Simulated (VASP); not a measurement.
Output of a VASP run:

**OSZICAR**
```
       N       E                     dE             d eps       ncg     rms          rms(c)
DAV:   1     0.169963210342E+03    0.16996E+03   -0.11517E+04   816   0.130E+03
DAV:   2     0.105029949404E+02   -0.15946E+03   -0.15664E+03  1020   0.278E+02
DAV:   3     0.135976791569E+01   -0.91432E+01   -0.91302E+01   940   0.677E+01
DAV:   4     0.122072218329E+01   -0.13905E+00   -0.13903E+00  1249   0.797E+00
DAV:   5     0.121982109070E+01   -0.90109E-03   -0.90106E-03  1057   0.536E-01    0.592E+00
DAV:   6     0.156887972615E+01    0.34906E+00   -0.78221E-01   866   0.865E+00    0.502E+00
DAV:   7     0.159395549360E+01    0.25076E-01   -0.22990E-01   924   0.301E+00    0.213E+00
DAV:   8     0.159352120889E+01   -0.43428E-03   -0.25128E-02   880   0.187E+00    0.367E-01
DAV:   9     0.159351210532E+01   -0.91036E-05   -0.32283E-03  1004   0.627E-01    0.101E-01
DAV:  10     0.159347089850E+01   -0.41207E-04   -0.34496E-04   894   0.206E-01    0.368E-02
DAV:  11     0.159344977978E+01   -0.21119E-04   -0.41781E-05   969   0.595E-02    0.158E-02
DAV:  12     0.159344992331E+01    0.14353E-06   -0.21700E-06  1114   0.126E-02    0.102E-02
DAV:  13     0.159345024933E+01    0.32601E-06   -0.18809E-06   913   0.115E-02    0.188E-03
DAV:  14     0.159345030755E+01    0.58222E-07   -0.24965E-07   856   0.498E-03
   1 F= 0.15934503E+01 E0= 0.15934503E+01  d E =0.159345E+01
       N       E                     dE             d eps       ncg     rms          rms(c)
DAV:   1     0.159339558462E+01   -0.54665E-04   -0.29528E-03   820   0.355E-01    0.327E-02
DAV:   2     0.159340276710E+01    0.71825E-05   -0.90471E-05   862   0.659E-02    0.157E-02
DAV:   3     0.159340851004E+01    0.57429E-05   -0.55741E-06   934   0.189E-02    0.851E-03
DAV:   4     0.159341016471E+01    0.16547E-05   -0.30373E-06   946   0.135E-02    0.214E-03
DAV:   5     0.159341019621E+01    0.31506E-07   -0.32698E-07   814   0.478E-03
   2 F= 0.15934102E+01 E0= 0.15934102E+01  d E =-.401113E-04
       N       E                     dE             d eps       ncg     rms          rms(c)
DAV:   1     0.159320655616E+01   -0.20361E-03   -0.26589E-02   817   0.107E+00    0.983E-02
DAV:   2     0.159327004568E+01    0.63490E-04   -0.81547E-04   858   0.197E-01    0.468E-02
DAV:   3     0.159332118681E+01    0.51141E-04   -0.50228E-05   930   0.565E-02    0.253E-02
DAV:   4     0.159333504942E+01    0.13863E-04   -0.27122E-05   936   0.403E-02    0.645E-03
DAV:   5     0.159333507653E+01    0.27113E-07   -0.29304E-06   859   0.142E-02    0.438E-03
DAV:   6     0.159333505754E+01   -0.18993E-07   -0.10079E-07   634   0.229E-03
   3 F= 0.15933351E+01 E0= 0.15933351E+01  d E =-.115250E-03
```

**OUTCAR**
```
------------------------ aborting loop because EDIFF is reached ----------------------------------------
  FORCE on cell =-STRESS in cart. coord.  units (eV):
  Direction    XX          YY          ZZ          XY          YZ          ZX
  --------------------------------------------------------------------------------------
  Total       -0.0387186     -0.0387186     -0.0558095      0.0000000      0.0000000      0.0000000
  in kB       -0.5611205     -0.5611206     -0.8088071      0.0000000      0.0000000      0.0000000
  external PRESSURE =      -0.6436827 kB  Pullay stress =       0.0000000 kB
  volume of cell :      110.55
      direct lattice vectors                 reciprocal lattice vectors
     2.148898044 -3.722000891  0.000000000     0.232677396 -0.134336346 -0.000000000
     2.148898044  3.722000891 -0.000000000     0.232677396  0.134336346 -0.000000000
     0.000000000 -0.000000000  6.911166263    -0.000000000  0.000000000  0.144693379
  FREE ENERGIE OF THE ION-ELECTRON SYSTEM (eV)
  ---------------------------------------------------
  free  energy   TOTEN  =         1.5933350575 eV

  energy  without entropy=        1.5933350575  energy(sigma->0) =        1.59333506

 reached required accuracy - stopping structural energy minimisation
```
(Selected blocks of OUTCAR.)

POSCAR:
```
CdI2
1
    2.1472874544    -3.7192112686     0.0000000000
    2.1472874544     3.7192112686     0.0000000000
    0.0000000000     0.0000000000     6.9215376970
Cd I
1 2
Direct
  0.0000000000   0.0000000000   0.0000000000
  0.3333330000   0.6666670000   0.2511632540
  0.6666670000   0.3333330000   0.7488367460
```

Problem. Write an INCAR and KPOINTS that could have produced this output.

Solution. One answer among several that fit: the input of the run itself, optB88-vdW, plane waves, VASP's PBE PAW potentials (set 64).

File KPOINTS:
```
kpoints
0
gamma
 6 6 4
0 0 0
```

INCAR:
```
SYSTEM = CdI2
PREC = Accurate
ENCUT = 520
EDIFF = 1E-7
NELM = 100
ALGO = Normal
LREAL = .FALSE.
LASPH = .TRUE.
ISMEAR = 0
SIGMA = 0.05
GGA = BO
PARAM1 = 0.1833333333
PARAM2 = 0.22
LUSE_VDW = .TRUE.
AGGAC = 0.0
LMAXMIX = 4
LWAVE = .FALSE.
LCHARG = .FALSE.
ISIF = 4
IBRION = 2
NSW = 30
EDIFFG = -0.01
```

POTCAR, in this order: Cd I (PBE.64 set). Program: vasp_std.

The compound is CdI2 in the 1T layered structure. This run relaxes it. Symmetry was kept, so distortions that lower it aren't found.
